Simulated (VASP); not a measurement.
# WO₃: self-consistent run

WO₃, molecule in box, 4 atoms in the cell. AM05; PAW potentials O, W_sv (PBE set).

What the run is for: a run that is hard to end; Accuracy asked: standard; Way to the ground state: all bands at once from scratch.

## Input

INCAR:
```
SYSTEM = WO3
GGA = AM
ISMEAR = 0
SIGMA = 0.03
LWAVE = .False.
LCHARG = .False.
ISIF = 0
NELM = 100
ALGO = All
PREC = Accurate
LASPH = .True.
LREAL = .False.
EDIFF = 1E-6
GGA_COMPAT = .False.
ENCUT = 520
EFERMI = MIDGAP
NELMDL = -8
ISEARCH = 1
```

KPOINTS:
```
k-points
0
Gamma
  1 1 1
```

POSCAR:
```
WO3
1.0
   11.0000000000      0.0000000000      0.0000000000
    0.0000000000     12.0000000000      0.0000000000
    0.0000000000      0.0000000000     12.0000000000
O W
3 1
Direct
    0.4496136400      0.5255916700      0.6124708300
    0.5686318200      0.4082166700      0.4467291700
    0.4337318200      0.5952833300      0.3931958300
    0.4378954500      0.4798500000      0.4774541700
```

Commands:
```
cat potpaw_PBE.64/O/POTCAR potpaw_PBE.64/W_sv/POTCAR > POTCAR
mpirun -np 1 vasp_gam > vasp.out
```

## Result

- Gap on the mesh (eV): 1.806
- Fermi level (eV): -6.930

Levels at the zone centre (eV from the valence top there):

| 1 | 2 | 3 |
|---|---|---|
| -0.362 | 0.000 | 1.806 |

The largest force is 1.566 eV/A.

VASP 6.6.1 took 516 s on 1 core (Intel Xeon 6975P-C (Granite Rapids)), a shared host.
